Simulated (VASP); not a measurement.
OSZICAR of a VASP run on H:

File OSZICAR:
```
       N       E                     dE             d eps       ncg     rms           ort
SDA:   1    -0.112499513718E+01   -0.11250E+01    0.00000E+00     5   0.901E-03   0.000E+00
CGA:   2    -0.112526834292E+01   -0.27321E-03   -0.27339E-03     5   0.360E-04  -0.158E-05
CGA:   3    -0.112527950897E+01   -0.11166E-04   -0.11164E-04     5   0.376E-05   0.249E-07
CGA:   4    -0.112528081664E+01   -0.13077E-05   -0.13043E-05     5   0.293E-06   0.261E-07
CGA:   5    -0.112528092204E+01   -0.10540E-06   -0.10483E-06     5   0.210E-07   0.462E-08
   1 F= -.11252809E+01 E0= -.11252809E+01  d E =0.000000E+00  mag=     1.0000
```

Task: Which electronic solver shows in the log?

Result: It is steepest descent (the opening step of the all-band solvers) and then all-band conjugate gradients (ALGO = All or Conjugate). The INCAR had ALGO = All.

Task: How was spin treated?

Result: Collinear spin (ISPIN = 2): the summary line carries one mag value, 1.00 μB in the cell.

Task: Can the final energy be trusted as converged?

Result: The run converged. It stopped with EDIFF = 1E-6, NELM = 200 (PW91 GGA, plane waves, VASP's PBE PAW potentials (set 64)).

The cell is a free atom in a box. The total moment is imposed (NUPDOWN = 1), which costs nothing here: a single electron can only form a doublet.
